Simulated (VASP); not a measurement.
All values below come from PBEsol GGA, VASP's PBE PAW potentials (set 64) (plane waves; VASP).

VASP input:

**INCAR**
```
! general
SYSTEM   =  Na2S
PREC     =  Accurate
ENCUT    =  500
LREAL    =  .False.
LASPH    =  .True.

! electronic loop
EDIFF    =  1E-6
NELM     =  100
ALGO     =  Normal

! smearing
ISMEAR   =  0
SIGMA    =  0.05

! functional
GGA      =  PS

! ions
IBRION   =  2
NSW      =  40
ISIF     =  3
EDIFFG   =  -0.02
PSTRESS  =  300

! output
LWAVE    =  .False.
LCHARG   =  .False.
```

**KPOINTS**
```
Automatic mesh
0
Gamma
7 7 7
0 0 0
```

File POSCAR:
```
Na2S
1
    0.0000000000     2.8356770337     2.8356770337
    2.8356770337     0.0000000000     2.8356770337
    2.8356770337     2.8356770337    -0.0000000000
Na S
2 1
Direct
  0.2500000000   0.2500000000   0.2500000000
  0.7500000000   0.7500000000   0.7500000000
  0.0000000000   0.0000000000   0.0000000000
```

POTCAR, in this order: Na_pv S (PBE.64 set). Program: vasp_std.

Output of the run:

File OSZICAR:
```
       N       E                     dE             d eps       ncg     rms          rms(c)
DAV:   1     0.150636393272E+03    0.15064E+03   -0.10849E+04   560   0.166E+03
DAV:   2     0.363369460831E-01   -0.15060E+03   -0.14770E+03   596   0.400E+02
DAV:   3    -0.963578787731E+01   -0.96721E+01   -0.96515E+01   704   0.999E+01
DAV:   4    -0.977639861212E+01   -0.14061E+00   -0.14053E+00   698   0.126E+01
DAV:   5    -0.977936579097E+01   -0.29672E-02   -0.29671E-02   718   0.176E+00    0.437E+00
DAV:   6    -0.896846342277E+01    0.81090E+00   -0.15287E+00   788   0.102E+01    0.383E+00
DAV:   7    -0.887351229162E+01    0.94951E-01   -0.33566E-01   738   0.391E+00    0.237E+00
DAV:   8    -0.887197052911E+01    0.15418E-02   -0.14500E-02   632   0.164E+00    0.228E-01
DAV:   9    -0.887205344436E+01   -0.82915E-04   -0.17602E-03   780   0.695E-01    0.130E-01
DAV:  10    -0.887217418503E+01   -0.12074E-03   -0.27468E-04   590   0.148E-01    0.424E-02
DAV:  11    -0.887218055928E+01   -0.63742E-05   -0.33507E-05   656   0.943E-02    0.273E-02
DAV:  12    -0.887218155904E+01   -0.99976E-06   -0.93164E-06   728   0.172E-02
   1 F= -.33310386E+00 E0= -.33310386E+00  d E =-.333104E+00
```

File OUTCAR:
```
------------------------ aborting loop because EDIFF is reached ----------------------------------------
  FORCE on cell =-STRESS in cart. coord.  units (eV):
  Direction    XX          YY          ZZ          XY          YZ          ZX
  --------------------------------------------------------------------------------------
  Total        8.4907657      8.4907657      8.4907657     -0.0000000      0.0000000      0.0000000
  in kB      298.3026741    298.3026741    298.3026741     -0.0000000      0.0000000      0.0000000
  external PRESSURE =      -1.6973259 kB  Pullay stress =     300.0000000 kB
  volume of cell :       45.60
      direct lattice vectors                 reciprocal lattice vectors
     0.000000000  2.835677034  2.835677034    -0.176324734  0.176324734  0.176324734
     2.835677034  0.000000000  2.835677034     0.176324734 -0.176324734  0.176324734
     2.835677034  2.835677034  0.000000000     0.176324734  0.176324734 -0.176324734
 POSITION                                       TOTAL-FORCE (eV/Angst)
 -----------------------------------------------------------------------------------
      1.41784      1.41784      1.41784         0.000000     -0.000000     -0.000000
      4.25352      4.25352      4.25352        -0.000000      0.000000      0.000000
      0.00000      0.00000      0.00000        -0.000000      0.000000     -0.000000
 -----------------------------------------------------------------------------------
    total drift:                                0.000000     -0.000000      0.000000
  FREE ENERGIE OF THE ION-ELECTRON SYSTEM (eV)
  ---------------------------------------------------
  free  energy   TOTEN  =        -8.8721815590 eV

  energy  without entropy=       -8.8721815590  energy(sigma->0) =       -8.87218156
  enthalpy is  TOTEN    =        -0.3331038564 eV   P V=        8.5390777026

 reached required accuracy - stopping structural energy minimisation
```
(Selected blocks of OUTCAR.)

The compound is Na2S in the antifluorite structure. It was relaxed first under an external pressure of 30 GPa.
